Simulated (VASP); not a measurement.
H on the O site in a 72-atom supercell of SnO$_{2}$ (space group P4_2/mnm). Method: PBE GGA, VASP's PBE PAW potentials (set 64) (plane waves; VASP). Numerical set-up: PREC = Normal, LREAL = Auto, EDIFF = 1E-5, 400 eV cut-off, 1×1×1 Γ-centred mesh, Gaussian smearing of 0.050 eV, potentials Sn O H.

The supercell is sampled at Γ alone, which is coarse: total energies, pressure and levels can be off, energies of defects by several tenths of an eV. Unless said otherwise, spin-orbit coupling is left out, though it shifts the bands of the heavy elements here.

The cell is small, and no image-charge or alignment corrections are applied, so charged states are rough. Cells without a magnetic element ran without spin where the electron count is even or the host is a metal, so triplet states are missed.

```csv
charge q,"E(defect, q) − E(host) (eV)"
+1,-0.279
0,4.294
```

In the host supercell the valence-band maximum lies at 3.692 eV and the gap is 0.64 eV.

With the elements' solids or diatomic molecules as reservoirs (μ(H) = -3.380 eV, μ(O) = -4.944 eV), what is the formation energy of the neutral defect?

E_f = 4.294 − (-3.380) + (-4.944) = 2.73 eV. (PBE overbinds O₂, which shifts this value.)

Which of these charge states are stable as the Fermi level moves from the valence to the conduction band, and where are the transition levels above the valence-band maximum?

With E_f(q) = E(q) − E(host) + q(E_VBM + E_F) + const, the lowest state runs +1 over the whole gap, so no level between the computed states lies in it. Negative states are not part of this set.

Runs of the series that failed, ran out of time, didn't relax or are held back are left out.

The neutral cell ran spin-polarised with one unpaired electron, the +1 cell without spin.
